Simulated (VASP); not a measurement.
Input:

```
MnSb
1.0
    2.03971    -3.53288     0.00000
    2.03971     3.53288     0.00000
    0.00000     0.00000     5.59614
Mn Sb
2 2
Direct
  0.00000   0.00000   0.50000
  0.01415   0.98585   0.00000
  0.33333   0.66667   0.25000
  0.66667   0.33333   0.75000
```
Starting moments (μB, in the order of the record's atoms Mn Mn Sb Sb): 3.2 3.2 -0.1 -0.1.

The numbers are results of PBE GGA, VASP's PBE PAW potentials (set 64) (plane waves; VASP), not measurements. Run with 480 eV cut-off, 8×8×6 Γ-centred mesh, first-order Methfessel-Paxton smearing of 0.10 eV, potentials Mn_pv Sb.

Q: Give the force on each atom (eV/Å).

A: 
```csv
atom,Fx,Fy,Fz
Mn1,0.000,-0.003,0.001
Mn2,0.000,0.634,-0.007
Sb3,0.000,-0.352,0.036
Sb4,0.000,-0.279,-0.029
```

Q: Give the stress tensor in GPa (positive for a compressed cell).

A: 
```
 0.22   0.00   0.00
 0.00   0.36  -0.18
 0.00  -0.18   0.06
```
The pressure is its mean diagonal, 0.21 GPa.

The compound is MnSb in the NiAs type structure. This cell was strained or had an atom moved on purpose.
